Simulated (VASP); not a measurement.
The cell holds one Y (hcp) (0 0 0 1) slab, with vacuum along c, ions free to move until forces fall under 0.03 eV/Å, no reconstruction beyond this cell, dipole correction on.

Here is the system:

```
CELL_PARAMETERS angstrom
      3.65693     0.00000     0.00000
     -1.82846     3.16699     0.00000
      0.00000     0.00000    31.70584
ATOMIC_POSITIONS crystal
  Y  0.66667 0.33333 0.36542
  Y  0.33333 0.66667 0.27838
  Y  0.66667 0.33333 0.54491
  Y  0.33333 0.66667 0.45509
  Y  0.66667 0.33333 0.72162
  Y  0.33333 0.66667 0.63458
```

The numbers are results of PBE GGA, VASP's PBE PAW potentials (set 64) (plane waves; VASP), not measurements. Settings: 400 eV cut-off, 9×9×1 Γ-centred mesh, first-order Methfessel-Paxton smearing of 0.10 eV, potentials Y_sv.

Slab and bulk use different k-meshes, so the surface energy is good to a few per cent at best.

- surface energy = 1.00 J/m^2
- work function = 3.17 eV
- band gap (on the k-mesh) = none (metal, semimetal or under 0.01 eV)

The cell is a thin slab with vacuum, built from Y (hcp): (001) face.
